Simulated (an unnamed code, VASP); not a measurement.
# Cross-check of IrPd2 (Pd-Ir-Pd stack, (100) layers) between VASP and the unnamed code, part 2 of 2

Wanted: the spread between two codes on one cell, functional and k mesh. The cell is taken from a series of runs on this material, whose earlier steps may have relaxed, scaled, displaced or heated it; both programs get it as it stands.

VASP 6.6.1 and the unnamed code.

So far: Starting point; VASP: zone-centre phonons, PBE.

### Step 3. The unnamed code: zone-centre phonons, PBE

Level of this step: the unnamed code beside VASP: Kohn-Sham DFT, plane waves, PBE (unnamed code).

The unnamed code runs on its PAW soft_1 files.

The same cell, functional, mesh and smearing now go to the unnamed code, which takes its cutoff from its data sets.

input.yaml reads:

```yaml
crystal:
  lattice:
    - [2.7244090079, 0.0, 0.0]
    - [0.0, 2.7244090079, 0.0]
    - [0.0, 0.0, 31.479999768]
  atoms:
    - { symbol: Pd, position: [0.0, 0.0, 0.1747587096] }
    - { symbol: Ir, position: [0.5, 0.5, 0.2357052114] }
    - { symbol: Pd, position: [0.0, 0.0, 0.2966517132] }
  periodic: [true, true, false]
kpoints:
  mp_grid: { grid: [6, 6, 1] }
hamiltonian:
  xc: pbe
  pseudopotentials: { kind: paw, paw: { folder: soft_1 } }
scf:
  occupations: { method: methfessel_paxton, width: 0.2 }
output:
  eigenvalues: true
phonons:
  method: dfpt
  qmesh: [2, 2, 1]
  temperatures: { t_max: 1000, t_step: 50 }
  qpath:
    path: [[0.0, 0.0, 0.0], [0.0, 0.5, 0.0], [0.5, 0.5, 0.0], [0.0, 0.0, 0.0]]
    npoints: 10
```

The run is started by

```bash
$ dft run input.yaml --threads 8 --pin off --max-ram 20480MiB --backend cpu --events-out ev --progress --plain --runs-dir out
```

Numbers of over 12 decimals in the logs are rounded to 6 here.

Log:

```text
Warning: crystal.symmetry: narrowed to the stabiliser of the run's FFT grids — unitary ops 16 → 8. A phonons.method: dfpt run fills in the rows of the dynamical matrix that it does not solve by its symmetry operations, which is exact only for operations that map its FFT grids onto themselves: filled in by any other, the frequencies could depend on the order in which like atoms are typed, or, by more than the grids' own error, on where the crystal sits among the grids' points. Excluded: 8 operations. The run can therefore solve more perturbations, solve them on more k-points, or both, and cost more. [rest of the remark cut]
Engine: dft, aarch64-unknown-linux-gnu
Pseudopotentials: kind: paw
Pseudopotential: Pd, paw, valence charge 18, recommended cutoff 420 eV (normal), soft_1/Pd.paw
Pseudopotential: Ir, paw, valence charge 17, recommended cutoff 420 eV (normal), soft_1/Ir.paw
Functional definition: PBE
  parameter kappa = 0.804
  parameter beta = 0.066725
  exchange = pbe_x(kappa = kappa, mu = beta*pi^2/3)
  correlation = pbe_c(beta = beta)
Crystal: 3 atoms, lattice volume = 233.657 Å³
Basis set: ecut = 420 eV, 4669 PW (Γ), exchange–correlation on 40×40×432 points (8 copies of the dense FFT grid, shifted against one another)
Bands: 32, of which v1, the nominal top of the filled ones, is band 27 counted from 1 (26 counted from 0)
Symmetry: 16 space group operations
k-points: 10 of 36 (irreducible under 8 space group operations)
Non-local potential: Pd, projectors of the file, l = 0: 2, l = 1: 2, l = 2: 2, l = 3: 1
Non-local potential: Ir, projectors of the file, l = 0: 3, l = 1: 2, l = 2: 2, l = 3: 1
PAW form: soft (Blöchl's): semilocal exchange-correlation on the pseudo side does not see the compensation charge
PAW one-centre angular grid: Pd, 590 points (default); XC on 64 Gauss nodes
PAW one-centre angular grid: Ir, 590 points (default); XC on 64 Gauss nodes
Initial density: superposition of atomic densities (neutral atoms: chi_scale 0, normalization atom)
Initial wavefunctions: pseudopotential atomic-orbital guess
Functional: x = pbe(κ = 0.804, μ = 0.219515), c = pbe(β = 0.066725)
SCF iter   1: F=—  HF=-25887.676806 eV  |F-HF|=—  |Δ(HF+E_count)|=         —  Δρ=1.07e-1  dr2=6.08e1  ethr=3.10e-3  ⟨swp⟩=14.2  Hψ=2398  notcnv=0
preconditioner: auto → LDOS  [metal: Δε(μ)=0.067 eV  Ē_g=6.375 eV  σ=0.200 eV  W_gap=0.28  n_scr=20 (ndim 8)  ℏωp=13.1 eV  f_vac=0.764  D(μ)=5.45/eV (n_scr^D=20)  β→1.0]
SCF iter   2: F=—  HF=-25882.645645 eV  |F-HF|=—  |Δ(HF+E_count)|=    5.03e0  S|Δr|=    0.00e0  Δρ=6.31e-2  dr2=7.13e0  ethr=3.10e-3  ⟨swp⟩=4.5  Hψ=1030  notcnv=0  defer=5
SCF iter   3: F=—  HF=-25881.074760 eV  |F-HF|=—  |Δ(HF+E_count)|=    1.57e0  S|Δr|=    0.00e0  Δρ=2.83e-2  dr2=3.95e0  ethr=3.10e-3  ⟨swp⟩=3.9  Hψ=934  notcnv=0  defer=4
SCF iter   4: F=—  HF=-25880.821881 eV  |F-HF|=—  |Δ(HF+E_count)|=   2.53e-1  S|Δr|=    0.00e0  Δρ=1.48e-2  dr2=9.02e-1  ethr=3.10e-3  ⟨swp⟩=2.3  Hψ=448  notcnv=0  defer=4
SCF iter   5: F=—  HF=-25880.756784 eV  |F-HF|=—  |Δ(HF+E_count)|=   6.51e-2  S|Δr|=    0.00e0  Δρ=1.82e-3  dr2=5.52e-3  ethr=1.70e-3  ⟨swp⟩=3.2  Hψ=570  notcnv=0  defer=4
SCF iter   6: F=—  HF=-25880.763164 eV  |F-HF|=—  |Δ(HF+E_count)|=   6.38e-3  S|Δr|=    0.00e0  Δρ=7.99e-4  dr2=1.78e-3  ethr=1.04e-5  ⟨swp⟩=3.9  Hψ=886  notcnv=0  defer=4
SCF iter   7: F=—  HF=-25880.763158 eV  |F-HF|=—  |Δ(HF+E_count)|=   6.28e-6  S|Δr|=    0.00e0  Δρ=2.43e-4  dr2=2.16e-4  ethr=3.36e-6  ⟨swp⟩=3.2  Hψ=593  notcnv=0  defer=4
SCF iter   8: F=—  HF=-25880.763188 eV  |F-HF|=—  |Δ(HF+E_count)|=   2.99e-5  S|Δr|=    0.00e0  Δρ=1.12e-4  dr2=4.19e-5  ethr=4.08e-7  ⟨swp⟩=3.6  Hψ=774  notcnv=0  defer=4
SCF iter   9: F=—  HF=-25880.763200 eV  |F-HF|=—  |Δ(HF+E_count)|=   1.19e-5  S|Δr|=    0.00e0  Δρ=7.24e-5  dr2=2.61e-5  ethr=7.91e-8  ⟨swp⟩=2.4  Hψ=490  notcnv=0  defer=4
SCF iter  10: F=—  HF=-25880.763198 eV  |F-HF|=—  |Δ(HF+E_count)|=   1.21e-6  S|Δr|=    0.00e0  Δρ=1.05e-5  dr2=4.80e-7  ethr=4.92e-8  ⟨swp⟩=2.6  Hψ=507  notcnv=0  defer=4
SCF iter  11: F=—  HF=-25880.763194 eV  |F-HF|=—  |Δ(HF+E_count)|=   4.82e-6  S|Δr|=    0.00e0  Δρ=2.33e-6  dr2=2.58e-8  ethr=9.05e-10  ⟨swp⟩=3.7  Hψ=754  notcnv=0  defer=4
SCF iter  12: F=—  HF=-25880.763194 eV  |F-HF|=—  |Δ(HF+E_count)|=   1.33e-8  S|Δr|=    0.00e0  Δρ=6.95e-7  dr2=2.95e-9  ethr=4.87e-11  ⟨swp⟩=3.2  Hψ=652  notcnv=0  defer=4
SCF iter  13: F=—  HF=-25880.763194 eV  |F-HF|=—  |Δ(HF+E_count)|=   4.09e-9  S|Δr|=    0.00e0  Δρ=2.88e-7  dr2=1.93e-10  ethr=5.57e-12  ⟨swp⟩=2.9  Hψ=572  notcnv=0  defer=4
SCF iter  14: F=—  HF=-25880.763194 eV  |F-HF|=—  |Δ(HF+E_count)|=   1.22e-9  S|Δr|=    0.00e0  Δρ=7.88e-8  dr2=2.46e-11  ethr=1.00e-12  ⟨swp⟩=2.9  Hψ=510  notcnv=0  defer=4
SCF iter  15: F=-25880.763194 eV  HF=-25880.763194 eV  |F-HF|=1.31e-10  |Δ(HF+E_count)|=  3.24e-10  S|Δr|=    0.00e0  Δρ=2.49e-8  dr2=1.81e-12  ethr=1.00e-12  ⟨swp⟩=18.8  Hψ=2538  notcnv=0
SCF 1 converged in 15 iterations: F = -25880.763194 eV  dr2 = 1.81e-12
  greatest PAW one-centre occupation: 1.000 electrons in one spin orbital (limit 2), on the Ir atom at site 1 (counted from 0), in its partial waves of l = 0
phonons: the bands overlap, so this run is a metal and interpolates without the dipole-dipole term. If the crystal is really an insulator or semiconductor, its LO-TO splitting is missing
NSCF: frozen V_eff on 10 k-points
WARN: eigensolver did not converge (k=0): 1 band(s) unlocked after 2 eigensolves, warm-restarted (20 sweeps on the last) at ethr=2.03e-12 eV (storage-precision floor; scheduled 1.00e-12 eV) (lowest unlocked band 31, counted from 0; max residual 2.19e-4 eV among the unlocked bands, 2.19e-4 eV over every band; other slots of this pass that fall short are told together in one closing line; warning suppressed until the next SCF loop or pass starts)
WARN: eigensolver did not converge in 7 slots of this pass, the one above among them; of largest residual over every band (k=0): 1 band(s) unlocked (lowest unlocked band 31, counted from 0; max residual 2.19e-4 eV among the unlocked bands, 2.19e-4 eV over every band); of lowest unlocked band (k=0): band 31
NSCF: frozen V_eff on 16 k-points
DFPT response loops at q = (0, 0, 0) (fractional): preconditioner auto → none (partly filled bands, converged f_vac=0.757); β = 0.50; Broyden in place of MSR1
NSCF: frozen V_eff on 32 k-points
DFPT response loops at q = (0, -0.5, 0) (fractional): mixed as the last ones told, above
NSCF: frozen V_eff on 32 k-points
DFPT response loops at q = (-0.5, -0.5, 0) (fractional): mixed as the last ones told, above
SCF converged after 15 iterations
Stability not checked: this state was not tested for a lower state beside it, because cold or Methfessel-Paxton smearing, or corrected tetrahedra, fill the levels in a way that the test cannot read (fill_not_monotonic; see scf.lower_state_search)
Free energy (F): -25880.763194 eV
Harris-Foulkes:  -25880.763194 eV  (|F-HF|=1.31e-10)
Internal energy: -25880.742404 eV  (E = F + TS)
E sigma→0 (E₀):  -25880.757996 eV
Entropy (-TS):   -0.020789 eV (-6.930 meV/atom)
Fermi energy:    -4.873579 eV
--- Per-component energies (eV) ---
  E_band       = -1758.119600
  E_kinetic    = 1436.064772
  E_local      = -210274.764447  (includes V_loc(G=0)·N_el)
  E_nonlocal   = 932.397032
  E_hartree    = 103943.612268
  E_xc         = -504.905709
  E_vxc        = -603.688772  (∫ρ·V_xc dr)
  E_paw        = -16887.768755  (= ΣΔE_a)
  E_vpaw       = -1135.353063  (= ΣTr[D̂ρ^β])
  E_aug_tail   = 0.000810  (compensation charges beyond the density's cutoff)
  E_ewald      = 95474.621623
  E_smearing   = -0.020789  (= −TS)
  E_closure    = 0.000000  (closes the sum)
  Σ components = -25880.763194   (vs F -25880.763194, Δ=0.00e0)
--- Band table (eV; the first three rows and the last of 10) ---
  k-point 0: bands = [... 23 lower, -6.4618, -5.8941, -5.6896, -4.7430, -4.5041, -4.5041, -4.2027, -2.9046, ... 1 higher]
  k-point 1: bands = [... 23 lower, -6.3038, -6.1224, -6.0831, -5.3672, -4.5398, -4.4033, -3.6980, -1.2323, ... 1 higher]
  k-point 2: bands = [... 23 lower, -6.6375, -6.3495, -5.2408, -4.8695, -4.8639, -4.4741, -1.8697, 0.7157, ... 1 higher]
  k-point 9: bands = [... 23 lower, -4.6900, -4.6886, -4.6835, -2.7652, -0.5942, -0.5942, 3.4558, 3.4558, ... 1 higher]
--- Phonons (Γ-DFPT): 6 representative perturbations + reference (Σ response iterations 30) ---
  ASR residual: 6.681e-5 → 0.000e0 eV/Å²; symmetrization residual: 1.508e-5 eV/Å²
  The last average, over the group as it would stand without the narrowing to the FFT grids, took up to 6.335e-6 eV/Å² of the zone centre's force constants
  ASR residual per site (eV/Å²): 2.59e-5 6.68e-5 2.47e-5
  Γ frequencies (cm⁻¹): 0.00 0.00 0.00 84.94 84.94 136.48 136.48 138.30 157.06
--- Phonons (arbitrary-q DFPT): 3 irreducible q on the 2×2×1 mesh ---
  q = [0.0000, 0.0000, 0.0000] (star 1, of the zone-centre solve; hermiticity 3.29e-6, symmetrization 3.03e-12, taken by the last average 6.91e-7): -0.00 0.00 0.00 84.94 84.94 136.48 136.48 138.30 157.06
  q = [0.0000, -0.5000, 0.0000] (star 2, 9 solved perturbations on 16 of 36 k-point pairs; hermiticity 3.82e-6, symmetrization 8.37e-9, taken by the last average 4.27e-7): 61.16 82.88 91.38 93.16 96.80 121.30 183.00 187.53 195.42
  q = [-0.5000, -0.5000, 0.0000] (star 1, 6 solved perturbations in 78 linear systems a pass and spin channel, the states on 16 of 36 k-point pairs; hermiticity 2.22e-6, symmetrization 2.02e-9, taken by the last average 7.48e-7): -66.71 98.28 98.28 106.88 113.76 180.37 180.37 197.64 197.64
  sum rule: each row above includes the acoustic sum rule's correction from the zone centre's row sums; it moved no ω² by more than (0.31 cm⁻¹)²
  mesh force constants: q→R imaginary residual 1.88e-17; ASR residual 6.681e-5 → 0.000e0 eV/Å²; symmetrization residual 2.665e-15 eV/Å²
  interpolated dispersion: 31 rows × 9 modes
  density of states and harmonic sums: on the 24×24×1 q-mesh, interpolated from the force constants of a 2×2×1 supercell (no non-analytic term)
  largest difference from the sums on the solved wave vectors: F 2.12e-1 eV, S 2.88e-4 and C_V 7.55e-5 eV/K
  zero-point energy: 0.066462 eV/cell   skipped modes (ω ≤ 0): 16, of them read as no rigid motion or as one in doubt: 13 (1.198e-1 modes/cell left out, lowest -66.71 cm⁻¹)   left out of the sums: 1.39e-2 of the cell's modes: C_V's classical limit lies that fraction below 3 k_B per atom; for a crystal, a wire or a layer, F and S can be off by more, and a phonons.interpolated_qmesh denser along its periods is the remedy for the sampling
```

It took 44 s on 8 threads of Arm Neoverse V2, shared host; peak memory 1.2 GiB.

Reading the cycles: dr2 is the Hartree energy of the density residual (eV), the measure of convergence; HF is the Harris–Foulkes estimate of the energy, which meets the free energy F at convergence.

### Step 4. Differences

Known differences besides the potentials themselves: the unnamed code cuts the interaction across the vacuum, VASP repeats the sheet without a dipole correction; VASP's run holds the zone centre alone; the data sets hold 53 valence electrons in the unnamed code (on its PAW soft_1 files) and 29 in VASP; the cutoff is 420 eV in the unnamed code and 500 eV in VASP. Total energies have different zeros and are not compared.

Compared:

```tsv
quantity	unnamed code	VASP	difference
optical mode 1 to 2 (cm⁻¹)	84.9	85.0	-0.10 %
optical mode 3 to 4 (cm⁻¹)	136.5	135.8	+0.50 %
optical mode 5 (cm⁻¹)	138.3	137.5	+0.57 %
optical mode 6 (cm⁻¹)	157.1	156.4	+0.44 %
```

Modes are paired by rising frequency, not by their patterns, so a pair may set unlike modes beside each other; they are those without the splitting of longitudinal modes. Where the cell holds vacuum, a pressure given here is an average over it and none of the material.

### Step 5. Outcome

| Quantity | Value |
| --- | --- |
| r.m.s. difference of the optical zone-centre modes, each program's sorted by frequency (zone-centre phonons, PBE) | 0.58 cm⁻¹ |
| difference in optical mode 5 (zone-centre phonons, PBE) | +0.6 % |

**Reading.** The r.m.s. difference of the optical zone-centre modes, each program's sorted by frequency is 0.58 cm⁻¹ (zone-centre phonons, PBE). The data sets hold unlike numbers of valence electrons (53 in the unnamed code and 29 in VASP), so part of the differences may come from the potentials. Among the rows given in per cent, the largest difference of the zone-centre phonons, PBE pair is in optical mode 5, +0.6 %. Such differences can come from data sets, numerical settings and the points named under the comparisons, not from the functional's error against experiment.

[Lines on the potential files, build, host, timing and source positions are cut from VASP's logs without a mark.]

[Logs are printed without paths, hosts, clocks, repeated set-up lines and the standing remarks that a program may print on its own settings, such as how far it seeks lower states.]

[Hosts, paths, dates, database ids (printed as entryN), source tags and the programs' standing remarks are cut or masked in the printed files.]

[VASP runs that did not converge can be left out without a line of their own.]
